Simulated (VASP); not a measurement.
Level of theory: HSE06 screened hybrid, VASP's PBE PAW potentials (set 64) (plane waves; VASP 6.6.1).

The input files of a VASP run:

File POSCAR:
```
NaZn35O36
10.5847750
  0.4659825738  -0.8071056216   0.0000000000
  0.4659825738   0.8071056216   0.0000000000
  0.0000000000   0.0000000000   1.0000000410
Zn O Na
35 36 1
Cart
  0.1554399384  -0.0895844873   0.2510413315
  0.1545098436   0.0892285760   0.0003629941
  0.1555695531  -0.0895744574   0.7502696570
  0.1548835081   0.0908487690   0.4999559490
  0.3095391798   0.1799984642   0.2495001105
  0.3105943711   0.3596639493   0.0003403700
  0.3108158800   0.1793274306   0.7523130133
  0.3093955554   0.3585230037   0.4999461833
  0.4659830508   0.4481856410   0.2510441296
  0.4659954282   0.6277133470   0.0012657860
  0.4660838096   0.4480792030   0.7502869260
  0.4659440852   0.6276356970   0.5011281528
  0.3104447391  -0.3585996835   0.2512369643
  0.3099793154  -0.1798183711   0.0005140760
  0.3110508860  -0.3589131153   0.7503668519
  0.3114306715  -0.1800250857   0.5000521800
  0.4658692361  -0.0906297823   0.2497439330
  0.4661018598   0.0897086439   0.9980102858
  0.4660100409  -0.0895055093   0.7522224771
  0.6221209611   0.1797501245   0.2498573777
  0.6214199999   0.3594987186   0.0006521250
  0.6212801143   0.1792319642   0.7522399562
  0.6223392973   0.3580947911   0.5001163978
  0.4659368163  -0.6280054924   0.2512837487
  0.4660020961  -0.4483764448   0.0012112580
  0.4661303164  -0.6273750307   0.7502821416
  0.4659024336  -0.4483977260   0.4988125282
  0.6215126576  -0.3585422630   0.2512225308
  0.6219808636  -0.1798402027   0.0005635752
  0.6210337477  -0.3588899021   0.7501718995
  0.6201110639  -0.1795770289   0.5000376311
  0.7765306860  -0.0896324774   0.2510448752
  0.7774545702   0.0892908346   0.0006142751
  0.7764494593  -0.0896430530   0.7504582374
  0.7764281270   0.0906302844   0.5002318588
  0.1550472231  -0.0897421294   0.4411525902
  0.1538521676   0.0885872128   0.1889431305
  0.1548112407  -0.0900573670   0.9396293812
  0.1550933995   0.0896496150   0.6904418073
  0.2950512616   0.1883678194   0.4331559378
  0.3108537511   0.3605137472   0.1888911141
  0.3088711019   0.1803684460   0.9432742119
  0.3105575098   0.3590192095   0.6904686570
  0.4659921724   0.4484908806   0.4412023339
  0.4659848322   0.6277228987   0.1908169305
  0.4660678216   0.4489438082   0.9396626840
  0.4659888177   0.6277129446   0.6905831491
  0.3105827860  -0.3587193661   0.4402076255
  0.3089982596  -0.1799510064   0.1890818611
  0.3111332818  -0.3589736464   0.9396322972
  0.3105295394  -0.1796419006   0.6905504833
  0.4656576864  -0.1065575756   0.4334960772
  0.4658005433   0.0897865549   0.1898070651
  0.4659876570  -0.0916808045   0.9432356013
  0.4660136550   0.0897234386   0.7112384569
  0.6359822718   0.1877582213   0.4336052269
  0.6210533515   0.3603102020   0.1891480410
  0.6231625184   0.1803300557   0.9432259151
  0.6215922331   0.3589347457   0.6905865458
  0.4655840713  -0.6277586731   0.4402391796
  0.4659965369  -0.4483810467   0.1905156041
  0.4659799008  -0.6272083819   0.9395516750
  0.4660011889  -0.4483960921   0.6893699904
  0.6210221734  -0.3583835998   0.4401533206
  0.6228431102  -0.1798713335   0.1891134171
  0.6208195684  -0.3589538685   0.9394981793
  0.6214985376  -0.1795289803   0.6905334447
  0.7768025575  -0.0898348731   0.4411948971
  0.7779396276   0.0886105976   0.1891437277
  0.7771622125  -0.0900205655   0.9397619525
  0.7770117395   0.0896254733   0.6906348679
  0.4652194049   0.0900432065   0.5005042606
```

**INCAR**
```
AEXX=0.25
ALGO=Normal
EDIFF=1E-5
ENCUT=400
GGA=PE
HFSCREEN=0.2
ISIF=0
ISMEAR=0
ISPIN=2
ISYM=0
LASPH=.TRUE.
LCHARG=.FALSE.
LHFCALC=.TRUE.
LMAXMIX=4
LORBIT=10
LREAL=Auto
LWAVE=.FALSE.
MAGMOM=72*0.0139
NELM=50
NELMIN=4
NUPDOWN=1
PREC=Normal
PRECFOCK=Fast
SIGMA=0.05
SYSTEM=NaZn35O36
```

KPOINTS:
```
Automatic
0
gamma
 1 1 1
```

POTCAR, in this order: Zn O Na_pv (PBE.64 set). Program: vasp_gam. Read from the step before: WAVECAR.

Output of the run:

**OSZICAR**
```
       N       E                     dE             d eps       ncg     rms          rms(c)
DAV:   1    -0.407105204359E+03   -0.40711E+03   -0.23248E+01  1881   0.425E+01    0.102E+01
DAV:   2    -0.406921970738E+03    0.18323E+00   -0.11329E+01  1881   0.143E+01    0.339E+00
DAV:   3    -0.406996177916E+03   -0.74207E-01   -0.97958E-01  2043   0.421E+00    0.212E+00
DAV:   4    -0.407038097689E+03   -0.41920E-01   -0.18123E-01  1917   0.138E+00    0.125E+00
DAV:   5    -0.407034293510E+03    0.38042E-02   -0.36711E-02  2178   0.816E-01    0.794E-01
DAV:   6    -0.407030480729E+03    0.38128E-02   -0.10621E-02  2151   0.556E-01    0.482E-01
DAV:   7    -0.407029548586E+03    0.93214E-03   -0.12284E-02  1809   0.361E-01    0.288E-01
DAV:   8    -0.407029100689E+03    0.44790E-03   -0.25243E-03  2097   0.290E-01    0.177E-01
DAV:   9    -0.407029508102E+03   -0.40741E-03   -0.52575E-03  1845   0.181E-01    0.138E-01
DAV:  10    -0.407029723412E+03   -0.21531E-03   -0.17672E-03  2205   0.141E-01    0.940E-02
DAV:  11    -0.407029885652E+03   -0.16224E-03   -0.12141E-03  2016   0.149E-01    0.803E-02
DAV:  12    -0.407029904983E+03   -0.19330E-04   -0.55782E-04  2268   0.116E-01    0.625E-02
DAV:  13    -0.407029862243E+03    0.42740E-04   -0.18205E-04  2133   0.102E-01    0.446E-02
DAV:  14    -0.407029830021E+03    0.32221E-04   -0.17557E-04  2142   0.653E-02    0.309E-02
DAV:  15    -0.407029828490E+03    0.15314E-05   -0.18206E-04  1728   0.317E-02    0.198E-02
DAV:  16    -0.407029828914E+03   -0.42369E-06   -0.40905E-05  1116   0.282E-02
   1 F= -.40702983E+03 E0= -.40702983E+03  d E =-.510696E-08  mag=     1.0000
```

OUTCAR:
```
------------------------ aborting loop because EDIFF is reached ----------------------------------------
  volume of cell :      892.02
      direct lattice vectors                 reciprocal lattice vectors
     4.932320697 -8.543031406  0.000000000     0.101372159 -0.058527234  0.000000000
     4.932320697  8.543031406  0.000000000     0.101372159  0.058527234  0.000000000
     0.000000000  0.000000000 10.584775434     0.000000000  0.000000000  0.094475316
  FREE ENERGIE OF THE ION-ELECTRON SYSTEM (eV)
  ---------------------------------------------------
  free  energy   TOTEN  =      -407.0298289138 eV

  energy  without entropy=     -407.0298289087  energy(sigma->0) =     -407.02982891

  exchange ACFDT corr.  =         0.00000000  see jH, gK, PRB 81, 115126

 total charge

# of ion       s       p       d       tot
------------------------------------------
    1        0.409   0.451   9.922  10.782
    2        0.410   0.456   9.925  10.792
    3        0.408   0.451   9.923  10.783
    4        0.419   0.468   9.918  10.804
    5        0.412   0.457   9.920  10.789
    6        0.410   0.456   9.925  10.792
    7        0.413   0.459   9.923  10.796
    8        0.418   0.468   9.921  10.807
    9        0.409   0.451   9.922  10.782
   10        0.408   0.451   9.924  10.783
   11        0.408   0.451   9.923  10.782
   12        0.410   0.452   9.920  10.783
   13        0.408   0.450   9.922  10.780
   14        0.410   0.456   9.926  10.792
   15        0.409   0.452   9.924  10.785
   16        0.418   0.468   9.923  10.808
   17        0.412   0.457   9.923  10.791
   18        0.402   0.438   9.919  10.759
   19        0.413   0.460   9.924  10.796
   20        0.412   0.457   9.920  10.789
   21        0.410   0.456   9.925  10.792
   22        0.413   0.460   9.924  10.796
   23        0.418   0.469   9.922  10.808
   24        0.408   0.450   9.921  10.779
   25        0.408   0.450   9.924  10.782
   26        0.409   0.452   9.923  10.784
   27        0.408   0.450   9.918  10.776
   28        0.408   0.450   9.922  10.780
   29        0.410   0.456   9.925  10.792
   30        0.409   0.452   9.923  10.784
   31        0.418   0.467   9.922  10.807
   32        0.409   0.451   9.922  10.782
   33        0.410   0.456   9.925  10.791
   34        0.409   0.451   9.923  10.783
   35        0.419   0.468   9.918  10.805
   36        1.573   3.489   0.000   5.062
   37        1.572   3.496   0.000   5.068
   38        1.571   3.498   0.000   5.069
   39        1.572   3.493   0.000   5.065
   40        1.576   3.495   0.000   5.071
   41        1.572   3.498   0.000   5.069
   42        1.572   3.498   0.000   5.070
   43        1.571   3.494   0.000   5.065
   44        1.573   3.489   0.000   5.061
   45        1.572   3.496   0.000   5.068
   46        1.571   3.498   0.000   5.069
   47        1.572   3.496   0.000   5.068
   48        1.574   3.495   0.000   5.070
   49        1.572   3.497   0.000   5.069
   50        1.571   3.498   0.000   5.070
   51        1.572   3.494   0.000   5.065
   52        1.573   3.507   0.000   5.080
   53        1.572   3.483   0.000   5.056
   54        1.572   3.499   0.000   5.071
   55        1.571   3.511   0.000   5.082
   56        1.576   3.497   0.000   5.073
   57        1.572   3.498   0.000   5.070
   58        1.572   3.498   0.000   5.071
   59        1.571   3.494   0.000   5.066
   60        1.576   3.487   0.000   5.063
   61        1.571   3.495   0.000   5.067
   62        1.571   3.498   0.000   5.069
   63        1.571   3.496   0.000   5.068
   64        1.575   3.493   0.000   5.068
   65        1.572   3.497   0.000   5.069
   66        1.571   3.498   0.000   5.070
   67        1.572   3.493   0.000   5.065
   68        1.573   3.489   0.000   5.062
   69        1.572   3.496   0.000   5.068
   70        1.571   3.498   0.000   5.069
   71        1.572   3.493   0.000   5.065
   72        0.074   6.022   0.000   6.096
--------------------------------------------------
tot         71.062 147.816 347.283 566.160

 magnetization (x)

# of ion       s       p       d       tot
------------------------------------------
    1       -0.001  -0.001   0.004   0.002
    2       -0.001  -0.001   0.003   0.001
    3       -0.001  -0.001   0.003   0.002
    4       -0.005  -0.002   0.017   0.011
    5       -0.002  -0.002   0.010   0.005
    6       -0.001  -0.000   0.002   0.001
    7       -0.001  -0.000   0.005   0.004
    8       -0.003  -0.003   0.013   0.007
    9       -0.001  -0.001   0.003   0.002
   10       -0.000  -0.000   0.002   0.001
   11       -0.001  -0.000   0.003   0.002
   12       -0.002  -0.001   0.007   0.004
   13       -0.001  -0.001   0.004   0.002
...
```
(Selected blocks of OUTCAR.)

The supercell is sampled at Γ alone, which is coarse: total energies, pressure and levels can be off, energies of defects by several tenths of an eV.

The cell is a supercell with a defect, built from ZnO (wurtzite): Na_Zn. The cell's shape and the atoms' positions come from a PBE relaxation and were held fixed here. The acceptor's hole is spread over many oxygen atoms (the largest site moment is 0.105 μB). Relaxing the atoms under HSE06 from a distorted start could localise it on one oxygen at a lower energy, which this run doesn't test.
